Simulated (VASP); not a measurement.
Output of a VASP run:

OUTCAR:
```
 ion  position               nearest neighbor table
   1  0.000  0.000  0.000-   2 2.77   3 2.77   3 2.77   2 2.77   2 2.77   3 2.77
   2  0.667  0.333  0.749-   1 2.77   1 2.77   1 2.77
   3  0.333  0.667  0.251-   1 2.77   1 2.77   1 2.77
  LATTYP: Found a hexagonal cell.
 ALAT       =     3.8185099337
 C/A-ratio  =     1.7557169054
 Subroutine PRICEL returns:
 Original cell was already a primitive cell.
 Subroutine GETGRP returns: Found 12 space group operations
The static configuration has the point symmetry D_3d.
The dynamic configuration has the point symmetry D_3d.
The overall configuration has the point symmetry D_3d.
 Subroutine INISYM returns: Found 12 space group operations
 Subroutine IBZKPT returns following result:
 Found     35 irreducible k-points:

 Following reciprocal coordinates:
            Coordinates               Weight
  0.000000  0.000000  0.000000      1.000000
  0.125000 -0.000000  0.000000      6.000000
  0.250000 -0.000000  0.000000      6.000000
  0.375000 -0.000000  0.000000      6.000000
  0.500000 -0.000000  0.000000      3.000000
  0.125000  0.125000  0.000000      6.000000
  0.250000  0.125000  0.000000     12.000000
  0.375000  0.125000  0.000000     12.000000
  0.250000  0.250000  0.000000      6.000000
  0.375000  0.250000  0.000000      6.000000
  0.000000  0.000000  0.250000      2.000000
  0.125000 -0.000000  0.250000      6.000000
  0.000000  0.125000  0.250000      6.000000
  0.250000 -0.000000  0.250000      6.000000
  0.000000  0.250000  0.250000      6.000000
  0.375000 -0.000000  0.250000      6.000000
  0.000000  0.375000  0.250000      6.000000
  0.500000 -0.000000  0.250000      6.000000
  0.125000  0.125000  0.250000     12.000000
  0.250000  0.125000  0.250000     12.000000
 -0.125000  0.375000  0.250000     12.000000
  0.375000  0.125000  0.250000     12.000000
 -0.125000  0.500000  0.250000     12.000000
  0.250000  0.250000  0.250000     12.000000
  0.375000  0.250000  0.250000     12.000000
  0.000000  0.000000  0.500000      1.000000
  0.125000 -0.000000  0.500000      6.000000
  0.250000 -0.000000  0.500000      6.000000
  0.375000 -0.000000  0.500000      6.000000
  0.500000 -0.000000  0.500000      3.000000
  0.125000  0.125000  0.500000      6.000000
  0.250000  0.125000  0.500000     12.000000
  0.375000  0.125000  0.500000     12.000000
  0.250000  0.250000  0.500000      6.000000
  0.375000  0.250000  0.500000      6.000000
   k-points           NKPTS =     35   k-points in BZ     NKDIM =     35   number of bands    NBANDS=     32
   number of dos      NEDOS =    301   number of ions     NIONS =      3
   total plane-waves  NPLWV =  37632
   dimension x,y,z NGX =    28 NGY =   28 NGZ =   48
   dimension x,y,z NGXF=    56 NGYF=   56 NGZF=   96
   ions per type =               1   2
   PREC   = accura    normal or accurate (medium, high low for compatibility)
   ISTART =      0    job   : 0-new  1-cont  2-samecut
   ICHARG =      2    charge: 1-file 2-atom 10-const
   ISPIN  =      1    spin polarized calculation?
   LNONCOLLINEAR =      T non collinear calculations
   LSORBIT =      T    spin-orbit coupling
   INIWAV =      1    electr: 0-lowe 1-rand  2-diag
   ENCUT  =  400.0 eV  29.40 Ry    5.42 a.u.   6.23  6.23 10.93*2*pi/ulx,y,z
   NELM   =    100;   NELMIN=  2; NELMDL= -5     # of ELM steps
   EDIFF  = 0.1E-05   stopping-criterion for ELM
   LREAL  =      F    real-space projection
   NLSPLINE    = F    spline interpolate recip. space projectors
   LMAXMIX     =    4 max onsite mixed and CHGCAR
   VOSKOWN=      0    Vosko Wilk Nusair interpolation
   EDIFFG = 0.1E-04   stopping-criterion for IOM
   NSW    =      0    number of steps for IOM
   NBLOCK =      1;   KBLOCK =      1    inner block; outer block
   IBRION =     -1    ionic relax: 0-MD 1-quasi-New 2-CG
   NFREE  =      0    steps in history (QN), initial steepest desc. (CG)
   ISIF   =      2    stress and relaxation
...
```

**OSZICAR**
```
       N       E                     dE             d eps       ncg     rms          rms(c)
DAV:   1     0.151511906918E+03    0.15151E+03   -0.93036E+03  2344   0.120E+03
DAV:   2    -0.485106554565E+02   -0.20002E+03   -0.19194E+03  2472   0.351E+02
DAV:   3    -0.713576417836E+02   -0.22847E+02   -0.22144E+02  3608   0.111E+02
DAV:   4    -0.733589980629E+02   -0.20014E+01   -0.19921E+01  3280   0.262E+01
DAV:   5    -0.734912434409E+02   -0.13225E+00   -0.13223E+00  3112   0.554E+00    0.131E+01
DAV:   6    -0.678209587366E+02    0.56703E+01   -0.21749E+01  3064   0.546E+01    0.126E+01
DAV:   7    -0.669626912858E+02    0.85827E+00   -0.11972E+01  3016   0.327E+01    0.628E+00
DAV:   8    -0.660970785665E+02    0.86561E+00   -0.15273E+00  2656   0.103E+01    0.302E+00
DAV:   9    -0.662669693520E+02   -0.16989E+00   -0.70020E-01  3520   0.600E+00    0.212E+00
DAV:  10    -0.664557381863E+02   -0.18877E+00   -0.97783E-02  2904   0.250E+00    0.131E+00
DAV:  11    -0.664569411703E+02   -0.12030E-02   -0.51013E-02  3184   0.195E+00    0.396E-01
DAV:  12    -0.664886891027E+02   -0.31748E-01   -0.26777E-02  2408   0.134E+00    0.430E-01
DAV:  13    -0.664883754491E+02    0.31365E-03   -0.10202E-03  2768   0.341E-01    0.353E-01
DAV:  14    -0.664903789461E+02   -0.20035E-02   -0.15161E-03  2432   0.406E-01    0.192E-01
DAV:  15    -0.664906005786E+02   -0.22163E-03   -0.57118E-04  2680   0.200E-01    0.766E-02
DAV:  16    -0.664905828742E+02    0.17704E-04   -0.39591E-05  2760   0.662E-02    0.610E-02
DAV:  17    -0.664906399495E+02   -0.57075E-04   -0.11769E-05  2576   0.331E-02    0.459E-02
DAV:  18    -0.664906718461E+02   -0.31897E-04   -0.14947E-05  2512   0.382E-02    0.248E-02
DAV:  19    -0.664906740426E+02   -0.21965E-05   -0.22357E-06  2504   0.128E-02    0.122E-02
DAV:  20    -0.664906729127E+02    0.11299E-05   -0.16126E-06  2040   0.144E-02    0.838E-03
DAV:  21    -0.664906735751E+02   -0.66239E-06   -0.67000E-07  1632   0.849E-03
   1 F= -.66490674E+02 E0= -.66489806E+02  d E =-.173552E-02  mag=     0.0000    -0.0000     0.0000
       N       E                     dE             ncg
       N       E                     dE             ncg
```

### OUTCAR
```
------------------------ aborting loop because EDIFF is reached ----------------------------------------
  FORCE on cell =-STRESS in cart. coord.  units (eV):
  Direction    XX          YY          ZZ          XY          YZ          ZX
  --------------------------------------------------------------------------------------
  Total        0.0555433      0.0555433      0.1436068      0.0000000      0.0000000      0.0000000
  in kB        1.0511760      1.0511760      2.7178070      0.0000000      0.0000000      0.0000000
  external PRESSURE =       1.6067197 kB  Pullay stress =       0.0000000 kB
  volume of cell :       84.66
      direct lattice vectors                 reciprocal lattice vectors
     3.818509934  0.000000000  0.000000000     0.261882257  0.151197792  0.000000000
    -1.909254967  3.306926598  0.000000000     0.000000000  0.302395584  0.000000000
     0.000000000  0.000000000  6.704222444     0.000000000  0.000000000  0.149159729
 POSITION                                       TOTAL-FORCE (eV/Angst)
 -----------------------------------------------------------------------------------
      0.00000      0.00000      0.00000         0.000000      0.000000      0.000000
      1.90926      1.10231      5.02130        -0.000000      0.000000     -0.026533
     -0.00000      2.20462      1.68293         0.000000      0.000000      0.026533
 -----------------------------------------------------------------------------------
    total drift:                               -0.000000     -0.000000     -0.000000
  FREE ENERGIE OF THE ION-ELECTRON SYSTEM (eV)
  ---------------------------------------------------
  free  energy   TOTEN  =       -66.4906735751 eV

  energy  without entropy=      -66.4889380559  energy(sigma->0) =      -66.48980582

 Ion:    1  E_soc:     -0.0136984

 Ion:    2  E_soc:     -0.1978669

 Ion:    3  E_soc:     -0.1978669
```
(Selected blocks of OUTCAR.)

**POSCAR**
```
TiTe2
1
    3.8185099337    -0.0000000000     0.0000000000
   -1.9092549668     3.3069265979    -0.0000000000
   -0.0000000000     0.0000000000     6.7042224440
Ti Te
1 2
Direct
  0.0000000000   0.0000000000   0.0000000000
  0.6666670000   0.3333330000   0.7489751455
  0.3333330000   0.6666670000   0.2510248545
```

Task: Write an INCAR and KPOINTS that could have produced this output.

Result: Several could match; the one computed here: the input of the run itself, r2SCAN meta-GGA with spin-orbit coupling, plane waves, VASP's PBE PAW potentials (set 64).

### INCAR
```
SYSTEM = TiTe2
PREC = Accurate
ENCUT = 400
EDIFF = 1E-6
NELM = 100
ALGO = Normal
LREAL = .FALSE.
LASPH = .TRUE.
ISMEAR = 0
SIGMA = 0.05
METAGGA = R2SCAN
LMIXTAU = .TRUE.
LMAXMIX = 4
LWAVE = .FALSE.
LCHARG = .FALSE.
LSORBIT = .TRUE.
MAGMOM = 0 0 0 0 0 0 0 0 0
GGA_COMPAT = .FALSE.
```

**KPOINTS**
```
Automatic mesh
0
Gamma
8 8 4
0 0 0
```

File KPOINTS_OPT:
```
k-points along high-symmetry lines
5
Line-mode
Reciprocal
  0.000000   0.000000   0.000000 ! GAMMA
  0.500000   0.000000   0.000000 ! M

  0.500000   0.000000   0.000000 ! M
  0.333333   0.333333   0.000000 ! K

  0.333333   0.333333   0.000000 ! K
  0.000000   0.000000   0.000000 ! GAMMA

  0.000000   0.000000   0.000000 ! GAMMA
  0.000000   0.000000   0.500000 ! A

  0.000000   0.000000   0.500000 ! A
  0.500000   0.000000   0.500000 ! L

  0.500000   0.000000   0.500000 ! L
  0.333333   0.333333   0.500000 ! H

  0.333333   0.333333   0.500000 ! H
  0.000000   0.000000   0.500000 ! A

  0.500000   0.000000   0.500000 ! L
  0.500000   0.000000   0.000000 ! M

  0.333333   0.333333   0.500000 ! H
  0.333333   0.333333   0.000000 ! K
```

POTCAR, in this order: Ti_sv Te (PBE.64 set). Program: vasp_ncl.

The structure comes from a computed database's TiTe2 entry (P-3m1); how it stands against other phases isn't given here. It was relaxed first.
